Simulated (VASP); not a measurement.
Computed with r2SCAN meta-GGA, VASP's PBE PAW potentials (set 64) (plane waves; VASP).

A VASP calculation is set up with these files.

**KPOINTS**
```
Automatic mesh
0
Gamma
5 5 5
0 0 0
```

### INCAR
```
# general
SYSTEM =SiS2
PREC   =Accurate
ENCUT  =400
LREAL  =.FALSE.
LASPH  =.TRUE.

# electronic loop
EDIFF  =1E-6
NELM   =100
ALGO   =Normal
LMIXTAU=.TRUE.

# smearing
ISMEAR =0
SIGMA  =0.05

# functional
METAGGA=R2SCAN

# ions
IBRION =2
NSW    =60
ISIF   =3
EDIFFG =-0.02

# output
LWAVE  =.FALSE.
LCHARG =.FALSE.
```

File POSCAR:
```
SiS2
1
   -2.7708285193     2.8687005509     4.9297938802
    2.7708285193    -2.8687005509     4.9297938802
    2.7708285193     2.8687005509    -4.9297938802
Si S
2 4
Direct
  0.0000000000   0.7500000000   0.7500000000
  0.0000000000   0.2500000000   0.2500000000
  0.6833081332   0.8851884340   0.7981196992
  0.0870687349   0.3851884340   0.7018803008
  0.9129312651   0.6148115660   0.2981196992
  0.3166918668   0.1148115660   0.2018803008
```

POTCAR, in this order: Si S (PBE.64 set). Program: vasp_std.

Output

### OSZICAR
```
       N       E                     dE             d eps       ncg     rms          rms(c)
DAV:   1     0.122562947232E+03    0.12256E+03   -0.11476E+04  1080   0.110E+03
DAV:   2    -0.491501670249E+02   -0.17171E+03   -0.16612E+03  1544   0.203E+02
DAV:   3    -0.609423289998E+02   -0.11792E+02   -0.11726E+02  1292   0.628E+01
DAV:   4    -0.611976300070E+02   -0.25530E+00   -0.25479E+00  1404   0.107E+01
DAV:   5    -0.612037550574E+02   -0.61251E-02   -0.61221E-02  1292   0.162E+00    0.186E+01
DAV:   6    -0.557868204704E+02    0.54169E+01   -0.22778E+00  1260   0.945E+00    0.140E+01
DAV:   7    -0.514703042969E+02    0.43165E+01   -0.13964E+00  1232   0.852E+00    0.140E+00
DAV:   8    -0.544916114458E+02   -0.30213E+01   -0.17644E+00  1176   0.923E+00    0.196E+00
DAV:   9    -0.537607282270E+02    0.73088E+00   -0.22686E-01  1180   0.425E+00    0.127E+00
DAV:  10    -0.541620628855E+02   -0.40133E+00   -0.18226E-01  1100   0.408E+00    0.506E-01
DAV:  11    -0.541727018325E+02   -0.10639E-01   -0.32677E-02  1220   0.158E+00    0.158E-01
DAV:  12    -0.541727768503E+02   -0.75018E-04   -0.47638E-03  1212   0.728E-01    0.145E-01
DAV:  13    -0.541722949323E+02    0.48192E-03   -0.19065E-03  1176   0.458E-01    0.917E-02
DAV:  14    -0.541721240256E+02    0.17091E-03   -0.52077E-03  1108   0.702E-01    0.426E-02
DAV:  15    -0.541745320014E+02   -0.24080E-02   -0.91783E-04  1144   0.313E-01    0.504E-02
DAV:  16    -0.541748117344E+02   -0.27973E-03   -0.18979E-04  1268   0.119E-01    0.888E-03
DAV:  17    -0.541748045800E+02    0.71543E-05   -0.29598E-05  1184   0.517E-02    0.166E-02
DAV:  18    -0.541748139070E+02   -0.93269E-05   -0.30686E-06  1044   0.195E-02    0.142E-02
DAV:  19    -0.541748231478E+02   -0.92408E-05   -0.33251E-06  1060   0.151E-02    0.679E-03
DAV:  20    -0.541748269294E+02   -0.37816E-05   -0.25345E-06   796   0.155E-02    0.148E-03
DAV:  21    -0.541748267362E+02    0.19323E-06   -0.45537E-07   620   0.547E-03
   1 F= -.54174827E+02 E0= -.54174827E+02  d E =-.541748E+02
```

File OUTCAR:
```
------------------------ aborting loop because EDIFF is reached ----------------------------------------
  FORCE on cell =-STRESS in cart. coord.  units (eV):
  Direction    XX          YY          ZZ          XY          YZ          ZX
  --------------------------------------------------------------------------------------
  Total        0.0294954      0.1015793      0.1139330      0.0000000     -0.0000000      0.0000000
  in kB        0.3014961      1.0383224      1.1645996      0.0000000     -0.0000000      0.0000000
  external PRESSURE =       0.8348060 kB  Pullay stress =       0.0000000 kB
  volume of cell :      156.74
      direct lattice vectors                 reciprocal lattice vectors
    -2.770828519  2.868700551  4.929793880     0.000000000  0.174294943  0.101424119
     2.770828519 -2.868700551  4.929793880     0.180451441  0.000000000  0.101424119
     2.770828519  2.868700551 -4.929793880     0.180451441  0.174294943  0.000000000
 POSITION                                       TOTAL-FORCE (eV/Angst)
 -----------------------------------------------------------------------------------
      4.15624      0.00000      0.00000         0.000000      0.000000      0.000000
      1.38541      0.00000      0.00000         0.000000     -0.000000      0.000000
      2.77083      1.71043      3.79780        -0.000000     -0.009700     -0.016221
      2.77083      1.15827     -1.13199         0.000000      0.009700     -0.016221
      0.00000      1.71043      6.06179        -0.000000     -0.009700      0.016221
      0.00000      1.15827      1.13199         0.000000      0.009700      0.016221
 -----------------------------------------------------------------------------------
    total drift:                                0.000000      0.000000     -0.000000
  FREE ENERGIE OF THE ION-ELECTRON SYSTEM (eV)
  ---------------------------------------------------
  free  energy   TOTEN  =       -54.1748267362 eV

  energy  without entropy=      -54.1748267362  energy(sigma->0) =      -54.17482674

 reached required accuracy - stopping structural energy minimisation
```
(Selected blocks of OUTCAR.)

The compound is SiS2 in the sg72 structure. It was relaxed first, which changed the volume by +5 %. The start is the result of an earlier pass.
